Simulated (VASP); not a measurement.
Consider the following.

```
KLaS2
1.0
    2.12197     1.22512     7.23409
   -2.12197     1.22512     7.23409
    0.00000    -2.45024     7.23409
K La S
1 1 2
Direct
  0.50000   0.50000   0.50000
  0.00000   0.00000   0.00000
  0.73643   0.73643   0.73643
  0.26357   0.26357   0.26357
```

The numbers are results of PBEsol GGA with spin-orbit coupling, VASP's PBE PAW potentials (set 64) (plane waves; VASP), not measurements. Run with 400 eV cut-off, 6×6×6 Γ-centred mesh, Gaussian smearing of 0.050 eV, potentials K_sv La S.

Q: Give the energies of bands 25 to 38 at the high-symmetry points, in eV from the valence-band maximum.

A: 
| band | Γ | T | H2 | L | S0 | F |
|---|---|---|---|---|---|---|
| 25 | -1.50 | -1.44 | -1.32 | -1.14 | -1.34 | -1.09 |
| 26 | -1.50 | -1.44 | -1.32 | -1.14 | -1.34 | -1.09 |
| 27 | -0.25 | -1.02 | -0.93 | -1.06 | -0.91 | -0.92 |
| 28 | -0.25 | -1.02 | -0.93 | -1.06 | -0.91 | -0.92 |
| 29 | -0.08 | -0.20 | -0.83 | -0.61 | -0.85 | -0.38 |
| 30 | -0.08 | -0.20 | -0.83 | -0.61 | -0.85 | -0.38 |
| 31 | 0.00 | -0.12 | -0.39 | -0.33 | -0.40 | -0.23 |
| 32 | 0.00 | -0.12 | -0.39 | -0.33 | -0.40 | -0.23 |
| 33 | 3.69 | 3.67 | 3.33 | 3.04 | 3.35 | 2.49 |
| 34 | 3.69 | 3.67 | 3.33 | 3.04 | 3.35 | 2.49 |
| 35 | 3.70 | 3.79 | 3.60 | 3.79 | 3.65 | 3.78 |
| 36 | 3.70 | 3.79 | 3.60 | 3.79 | 3.65 | 3.78 |
| 37 | 3.78 | 3.85 | 3.75 | 3.83 | 3.71 | 3.85 |
| 38 | 3.78 | 4.01 | 3.75 | 3.83 | 3.71 | 3.85 |

The gap is indirect, 2.49 eV, from the valence maximum at Γ to the conduction minimum at F.

The structure comes from a computed database's KLaS2 entry (R-3m); how it stands against other phases isn't given here. It was relaxed first.
